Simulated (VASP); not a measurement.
RbAu (space group Pm-3m): computed properties

All values below come from r2SCAN meta-GGA, VASP's PBE PAW potentials (set 64) (plane waves; VASP).

| Property | Value |
|---|---|
| space group | Pm-3m (221) |
| cell | a = 4.1025 Å, b = 4.1025 Å, c = 4.1025 Å, α = 90.00°, β = 90.00°, γ = 90.00° |
| volume per atom | 34.52 Å^3/atom |
| band gap (over mesh and band path) | 0.56 eV |
| smallest direct gap (over mesh and band path) | 1.93 eV |
| band-edge character without spin-orbit coupling | indirect, R to X |
| band gap with spin-orbit coupling | 0.53 eV |
| density | 6.79 g/cm³ |

```yaml
crystal:
  lattice:
    - [4.10252, 0.00000, 0.00000]
    - [0.00000, 4.10252, 0.00000]
    - [0.00000, 0.00000, 4.10252]
  atoms:
    - { symbol: Rb, position: [0.50000, 0.50000, 0.50000] }
    - { symbol: Au, position: [0.00000, 0.00000, 0.00000] }
```

Unless said otherwise, spin-orbit coupling is left out, though it shifts the bands of the heavy elements here.

The structure comes from a computed database's RbAu entry (Pm-3m); how it stands against other phases isn't given here. It was relaxed first. Symmetry was kept, so distortions that lower it aren't found.
